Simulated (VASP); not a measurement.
Level of theory: PBE GGA, VASP's PBE PAW potentials (set 64) (plane waves; VASP).

VASP input:

### POSCAR
```
CdI2
1
    4.3005770000     0.0000000000     0.0000000000
   -2.1502880000     3.7244090000     0.0000000000
    0.0000000000     0.0000000000    58.4442950000
Cd I
8 16
Direct
  0.0000000000   0.0000000000   0.5000000000
  0.0000000000   0.0000000000   0.7500000000
  0.0000000000   0.0000000000   0.2500000000
  0.3333330000   0.6666670000   0.3750000000
  0.6666670000   0.3333330000   0.6250000000
  0.0000000000   0.0000000000   0.0000000000
  0.3333330000   0.6666670000   0.1250000000
  0.6666670000   0.3333330000   0.8750000000
  0.0000000000   0.0000000000   0.5954000000
  0.0000000000   0.0000000000   0.4046000000
  0.6666670000   0.3333330000   0.9705000000
  0.3333330000   0.6666670000   0.0295000000
  0.6666670000   0.3333330000   0.3454000000
  0.3333330000   0.6666670000   0.6546000000
  0.0000000000   0.0000000000   0.1546000000
  0.0000000000   0.0000000000   0.8454000000
  0.3333330000   0.6666670000   0.7795000000
  0.6666670000   0.3333330000   0.2205000000
  0.3333330000   0.6666670000   0.5295000000
  0.6666670000   0.3333330000   0.4705000000
  0.3333330000   0.6666670000   0.9046000000
  0.6666670000   0.3333330000   0.0954000000
  0.6666670000   0.3333330000   0.7205000000
  0.3333330000   0.6666670000   0.2795000000
```

INCAR:
```
# general
SYSTEM   =  CdI2
PREC     =  Accurate
ENCUT    =  270
LREAL    =  Auto
LASPH    =  .True.

# electronic loop
EDIFF    =  1E-6
NELM     =  100
ALGO     =  Normal
LMAXMIX  =  4

# smearing
ISMEAR   =  0
SIGMA    =  0.05

# functional
GGA      =  PE

# ions
ISIF     =  2

# output
LWAVE    =  .False.
LCHARG   =  .False.
```

File KPOINTS:
```
K-points
0
gamma
 3 3 1
0.5 0.5 0.5
```

POTCAR, in this order: Cd I (PBE.64 set). Program: vasp_std.

What VASP printed:

File OSZICAR:
```
       N       E                     dE             d eps       ncg     rms          rms(c)
DAV:   1     0.106751976662E+04    0.10675E+04   -0.61957E+04  1000   0.844E+02
DAV:   2     0.311106323618E+02   -0.10364E+04   -0.10091E+04  1188   0.232E+02
DAV:   3    -0.455258401224E+02   -0.76636E+02   -0.76144E+02  1136   0.628E+01
DAV:   4    -0.473779335192E+02   -0.18521E+01   -0.18492E+01  1160   0.101E+01
DAV:   5    -0.474039313069E+02   -0.25998E-01   -0.25988E-01  1088   0.133E+00    0.169E+01
DAV:   6    -0.448196492411E+02    0.25843E+01   -0.51637E+00  1040   0.896E+00    0.145E+01
DAV:   7    -0.446797013972E+02    0.13995E+00   -0.29401E+00  1064   0.415E+00    0.345E+00
DAV:   8    -0.446091381325E+02    0.70563E-01   -0.49596E-01  1036   0.270E+00    0.197E+00
DAV:   9    -0.446094259161E+02   -0.28778E-03   -0.56173E-02  1088   0.783E-01    0.437E-01
DAV:  10    -0.446081152713E+02    0.13106E-02   -0.98070E-03  1036   0.431E-01    0.126E-01
DAV:  11    -0.446081299489E+02   -0.14678E-04   -0.71616E-04  1104   0.758E-02    0.992E-02
DAV:  12    -0.446081692440E+02   -0.39295E-04   -0.11294E-04  1064   0.319E-02    0.548E-02
DAV:  13    -0.446081849557E+02   -0.15712E-04   -0.44791E-05  1072   0.217E-02    0.699E-02
DAV:  14    -0.446081829797E+02    0.19760E-05   -0.82671E-06  1008   0.796E-03    0.282E-02
DAV:  15    -0.446081831676E+02   -0.18783E-06   -0.90809E-07   592   0.205E-03
   1 F= -.44608183E+02 E0= -.44608183E+02  d E =-.309013E-12
```

File OUTCAR:
```
------------------------ aborting loop because EDIFF is reached ----------------------------------------
  FORCE on cell =-STRESS in cart. coord.  units (eV):
  Direction    XX          YY          ZZ          XY          YZ          ZX
  --------------------------------------------------------------------------------------
  Total       -1.8383638     -1.8383639     -1.3156734     -0.0000002      0.0000000     -0.0000000
  in kB       -3.1464137     -3.1464138     -2.2518137     -0.0000004      0.0000000     -0.0000000
  external PRESSURE =      -2.8482138 kB  Pullay stress =       0.0000000 kB
  volume of cell :      936.11
      direct lattice vectors                 reciprocal lattice vectors
     4.300577000  0.000000000  0.000000000     0.232526938  0.134249456  0.000000000
    -2.150288000  3.724409000  0.000000000     0.000000000  0.268498975  0.000000000
     0.000000000  0.000000000 58.444295000     0.000000000  0.000000000  0.017110310
  FREE ENERGIE OF THE ION-ELECTRON SYSTEM (eV)
  ---------------------------------------------------
  free  energy   TOTEN  =       -44.6081831676 eV

  energy  without entropy=      -44.6081831676  energy(sigma->0) =      -44.60818317
```
(Selected blocks of OUTCAR.)

At this cut-off the stress carries a Pulay error, which pulls relaxed volumes low.

The structure comes from a computed database's CdI2 entry; how it stands against other phases isn't given here. The cell was not relaxed at this level. The k-mesh is coarse (spacing up to 0.56 per Å, 2π included), so the numbers may not be converged in it. The run is one of a series of settings (ENCUT = 270 against the base run), some of them coarse on purpose.
